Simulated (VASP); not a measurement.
Given:

```
CELL_PARAMETERS angstrom
      0.00000     1.76792     1.76792
      1.76792     0.00000     1.76792
      1.76792     1.76792     0.00000
ATOMIC_POSITIONS crystal
  C  0.00000 0.00000 0.00000
  C  0.25000 0.25000 0.25000
```

Method: LDA (Ceperley-Alder, Perdew-Zunger), VASP's LDA PAW potentials (set 64) (plane waves; VASP). Run with 600 eV cut-off, 14×14×14 Γ-centred mesh, Gaussian smearing of 0.050 eV, potentials C.

Each row applies one change to this cell, which was relaxed at other settings and keeps the small stress of the first row; at a fixed cut-off the stress holds a Pulay part, so it need not integrate to ΔE exactly. Stress is in GPa, positive when the cell is compressed; gaps are those on the k-mesh, and 0.00 means metallic.

```tsv
change	ΔE (meV/atom)	σxx	σyy	σzz	largest shear component, with its sign (GPa)	largest force (eV/Å)	gap (eV)
none	0.0	-0.79	-0.79	-0.79	0.00	0.000	4.16
uniaxial strain of +0.5 % along z	0.4	-1.51	-1.51	-6.25	0.00	0.000	4.08
uniaxial strain of -0.5 % along z	0.5	-0.03	-0.03	4.74	0.00	0.000	4.04
uniaxial strain of +1.0 % along z	1.8	-2.18	-2.18	-11.65	0.00	0.000	4.01
uniaxial strain of -1.0 % along z	1.9	0.78	0.78	10.34	0.00	0.000	3.92
uniaxial strain of +1.5 % along z	4.2	-2.81	-2.81	-16.97	0.00	0.000	3.93
uniaxial strain of -1.5 % along z	4.3	1.64	1.64	16.02	0.00	0.000	3.80
uniaxial strain of +2.0 % along z	?	?	?	?	?	?	?
uniaxial strain of -2.0 % along z	7.8	2.55	2.55	21.77	0.00	0.000	3.68
uniaxial strain of +2.5 % along z	?	?	?	?	?	?	?
uniaxial strain of -2.5 % along z	12.2	3.51	3.51	27.60	0.00	0.000	3.56
uniaxial strain of +3.0 % along z	16.6	-4.43	-4.43	-32.51	0.00	0.000	3.71
uniaxial strain of -3.0 % along z	17.6	4.53	4.53	33.49	0.00	0.000	3.44
```

What belongs in the gaps?

- uniaxial strain of +2.5 % along z, ΔE (meV/atom): 11.6
- uniaxial strain of +2.5 % along z, σxx: -3.93
- uniaxial strain of +2.5 % along z, σyy: -3.93
- uniaxial strain of +2.5 % along z, σzz: -27.40
- uniaxial strain of +2.5 % along z, largest shear component, with its sign (GPa): 0.00
- uniaxial strain of +2.5 % along z, largest force (eV/Å): 0.000
- uniaxial strain of +2.5 % along z, gap (eV): 3.79
- uniaxial strain of +2.0 % along z, ΔE (meV/atom): 7.4
- uniaxial strain of +2.0 % along z, σxx: -3.39
- uniaxial strain of +2.0 % along z, σyy: -3.39
- uniaxial strain of +2.0 % along z, σzz: -22.22
- uniaxial strain of +2.0 % along z, largest shear component, with its sign (GPa): 0.00
- uniaxial strain of +2.0 % along z, largest force (eV/Å): 0.000
- uniaxial strain of +2.0 % along z, gap (eV): 3.86

Failed runs are left out, and for metals the shear rows, which the mesh's noise covers.

The compound is C in the diamond structure.
